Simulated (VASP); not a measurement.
A run of VASP 6.6.1 is set up as follows.

POSCAR

```
Al2BiSb
1.0
    2.1990962758      1.2696488268      7.2642043416
   -2.1990962758      1.2696488268      7.2642043416
    0.0000000000     -2.5392976536      7.2642043416
Sb Bi Al
1 1 2
Direct
    0.0000026612      0.0000026612      0.0000026612
    0.5005404932      0.5005404932      0.5005404932
    0.6266205953      0.6266205953      0.6266205953
    0.1228362501      0.1228362501      0.1228362501
```

The input INCAR.step1:

```
  PREC = Accurate
  ENCUT = 520
  ISMEAR = 0
  SIGMA = 0.01
  LREAL = F
  LASPH = T
  NELM = 100
  NBANDS = 21
  GGA = PE
  ALGO = Normal
  EDIFF = 1E-4
  LWAVE = T
  LCHARG = F
```

INCAR.step2

```
  PREC = Accurate
  ENCUT = 520
  EDIFF = 1E-6
  ISMEAR = 0
  SIGMA = 0.01
  LREAL = F
  LASPH = T
  NELM = 100
  ALGO = Normal
  ISIF = 2
  LWAVE = F
  LCHARG = F
  METAGGA = R2SCAN
  LMIXTAU = T
  NBANDS = 21
  ISTART = 1
```

File KPOINTS:

```
Automatic mesh
0
Gamma
  8 8 8
```

Potentials or basis: VASP PAW PBE potentials, release 64 (Sb, Bi_d, Al).

The run is started by

```bash
$ cat potpaw_PBE.64/Sb/POTCAR potpaw_PBE.64/Bi_d/POTCAR potpaw_PBE.64/Al/POTCAR > POTCAR
$ cp INCAR.step1 INCAR
$ mpirun -np 1 vasp_std > vasp.out
$ cp INCAR.step2 INCAR
$ mpirun -np 1 vasp_std > vasp.out
```

**Question.** Predict the pressure.

**Answer.** 0.6 GPa.

**Question.** Estimate the band gap on the k mesh.

**Answer.** 0.89 eV, direct.

**Question.** Estimate the largest force.

**Answer.** 0.031 eV/Å.

Stress tensor (GPa, compression positive):
```
0.91 0.00 0.00
0.00 0.91 0.00
0.00 0.00 0.05
```

Caveat: the PAW data sets were made with another functional, which shifts forces and pressure a little; spin-orbit coupling is left out, which as a rule narrows the gap of such compounds by several tenths of an eV. A k mesh can miss the band edges.

Timing: the r2SCAN single point behind this (4 atoms in its input) took 13 min (wall time) on one MPI rank of Intel Xeon 6975P-C (Granite Rapids). The host was shared with other jobs, which can slow a run.
